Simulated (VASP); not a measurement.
VASP runs on Mo (bcc) share one base input (PBE GGA, plane waves, VASP's PBE PAW potentials (set 64)) and change the settings named in each case.

### INCAR
```
! general
SYSTEM  = Mo
PREC    = Accurate
ENCUT   = 400
LREAL   = .FALSE.
LASPH   = .TRUE.

! electronic loop
EDIFF   = 1E-6
NELM    = 100
ALGO    = Normal
LMAXMIX = 4

! smearing
ISMEAR  = 1
SIGMA   = 0.1

! functional
GGA     = PE

! ions
ISIF    = 2

! output
LWAVE   = .FALSE.
LCHARG  = .FALSE.
```

File POSCAR:
```
Mo
1
   -1.6065000000     1.6065000000     1.6065000000
    1.6065000000    -1.6065000000     1.6065000000
    1.6065000000     1.6065000000    -1.6065000000
Mo
1
Direct
  0.0000000000   0.0000000000   0.0000000000
```

KPOINTS:
```
Automatic mesh
0
Gamma
14 14 14
0 0 0
```

POTCAR, in this order: Mo_sv (PBE.64 set). Program: vasp_std.

```
change                      E(σ→0) (eV/atom)  pressure (GPa)  −TS (eV)
--------------------------  ----------------  --------------  --------
base run                            -10.8953          -11.48   -0.0006
ISMEAR = 2, SIGMA = 0.01            -10.8953          -11.52    0.0000
ISMEAR = 0, SIGMA = 0.05            -10.8954          -11.50   -0.0016
ISMEAR = 0, SIGMA = 0.01            -10.8953          -11.52   -0.0001
ISMEAR = -1, SIGMA = 0.2            -10.9002          -11.45   -0.0995
SIGMA = 0.5                         -10.8999          -11.78   -0.0009
ISMEAR = -5, SIGMA removed          -10.9038          -11.61    0.0000
ISMEAR = -4, SIGMA removed          -10.8641          -11.07    0.0000
```

Left out are runs that ran out of time, are held back, or changed the cell or the kind of run, fixed moments of cells without a moment, rows past the twelfth, gaps on odd meshes, pressures of charged cells and columns that move by less than the noise.

The compound is Mo in the bcc structure. The cell was not relaxed at this level. All rows use the same 14×14×14 mesh, so the differences between smearing and tetrahedron methods include k-point error; the two tetrahedron rows (ISMEAR = -4 and -5) would converge to the same energy on denser meshes.
